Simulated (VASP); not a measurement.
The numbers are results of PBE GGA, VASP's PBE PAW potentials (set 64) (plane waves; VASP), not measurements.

A VASP calculation is set up with these files.

File POSCAR:
```
TiCo
1.0
  3.0259830000   0.0000000000   0.0000000000
  0.0000000000   3.0685810000   0.0000000000
  0.0000000000   0.0000000000   3.0745450000
Ti Co
1 1
Cart
  0.0000000000   0.0000000000   0.0000000000
  1.5856695597   1.5342905000   1.5372725000
```

INCAR:
```
# general
SYSTEM   =  TiCo
PREC     =  Accurate
ENCUT    =  400   # plane-wave cut-off (eV)
LREAL    =  F
LASPH    =  T   # aspherical one-centre terms

# electronic loop
EDIFF    =  1E-6
NELM     =  100
ALGO     =  Normal   # blocked Davidson
LMAXMIX  =  4

# smearing
ISMEAR   =  1
SIGMA    =  0.1

# functional
GGA      =  PE   # PBE

# ions
ISIF     =  2

# output
LWAVE    =  F
LCHARG   =  F
```

**KPOINTS**
```
Automatic mesh
0
Gamma
11 11 11
0 0 0
```

POTCAR, in this order: Ti_sv Co (PBE.64 set). Program: vasp_std.

The run wrote:

OSZICAR:
```
       N       E                     dE             d eps       ncg     rms          rms(c)
DAV:   1     0.134057576348E+03    0.13406E+03   -0.89538E+03  6056   0.154E+03
DAV:   2    -0.999751325034E+01   -0.14406E+03   -0.14163E+03  6186   0.375E+02
DAV:   3    -0.177928919471E+02   -0.77954E+01   -0.77400E+01  9370   0.975E+01
DAV:   4    -0.180262188646E+02   -0.23333E+00   -0.23275E+00  7410   0.141E+01
DAV:   5    -0.180349037405E+02   -0.86849E-02   -0.86838E-02  8948   0.248E+00    0.120E+01
DAV:   6    -0.157076524951E+02    0.23273E+01   -0.13078E+01  8414   0.532E+01    0.470E+00
DAV:   7    -0.194067747202E+02   -0.36991E+01   -0.31661E+01 10756   0.472E+01    0.280E+01
DAV:   8    -0.155042949468E+02    0.39025E+01   -0.22530E+01  9622   0.416E+01    0.182E+00
DAV:   9    -0.155396136869E+02   -0.35319E-01   -0.27613E-01  7282   0.460E+00    0.185E+00
DAV:  10    -0.155273097596E+02    0.12304E-01   -0.67708E-02  9368   0.319E+00    0.641E-01
DAV:  11    -0.155239263785E+02    0.33834E-02   -0.10128E-02  8262   0.105E+00    0.349E-01
DAV:  12    -0.155231000605E+02    0.82632E-03   -0.30660E-03  9164   0.451E-01    0.808E-02
DAV:  13    -0.155230507509E+02    0.49310E-04   -0.14005E-04  8336   0.985E-02    0.406E-02
DAV:  14    -0.155230402140E+02    0.10537E-04   -0.12424E-04  8992   0.102E-01    0.133E-02
DAV:  15    -0.155230395141E+02    0.69990E-06   -0.64115E-06  7654   0.311E-02
   1 F= -.15523040E+02 E0= -.15523120E+02  d E =0.241047E-03
```

### OUTCAR
```
------------------------ aborting loop because EDIFF is reached ----------------------------------------
  FORCE on cell =-STRESS in cart. coord.  units (eV):
  Direction    XX          YY          ZZ          XY          YZ          ZX
  --------------------------------------------------------------------------------------
  Total       -2.3601118     -2.3380029     -2.3591450      0.0000000      0.0000000      0.0000000
  in kB     -132.4519129   -131.2111383   -132.3976525      0.0000000      0.0000000      0.0000000
  external PRESSURE =    -132.0202346 kB  Pullay stress =       0.0000000 kB
  volume of cell :       28.55
      direct lattice vectors                 reciprocal lattice vectors
     3.025983000  0.000000000  0.000000000     0.330471123  0.000000000  0.000000000
     0.000000000  3.068581000  0.000000000     0.000000000  0.325883527  0.000000000
     0.000000000  0.000000000  3.074545000     0.000000000  0.000000000  0.325251379
 POSITION                                       TOTAL-FORCE (eV/Angst)
 -----------------------------------------------------------------------------------
      0.00000      0.00000      0.00000         0.205012      0.000000      0.000000
      1.58567      1.53429      1.53727        -0.205012      0.000000      0.000000
 -----------------------------------------------------------------------------------
    total drift:                               -0.000088     -0.000000     -0.000002
  FREE ENERGIE OF THE ION-ELECTRON SYSTEM (eV)
  ---------------------------------------------------
  free  energy   TOTEN  =       -15.5230395141 eV

  energy  without entropy=      -15.5232805612  energy(sigma->0) =      -15.52311986
```
(Selected blocks of OUTCAR.)

The compound is TiCo in the CsCl type structure. The cell was not relaxed at this level, atoms are displaced from their ideal sites. The run is not spin-polarised, so no magnetic state was tried. The electron count is odd and the run is not spin-polarised, which forces a metal.
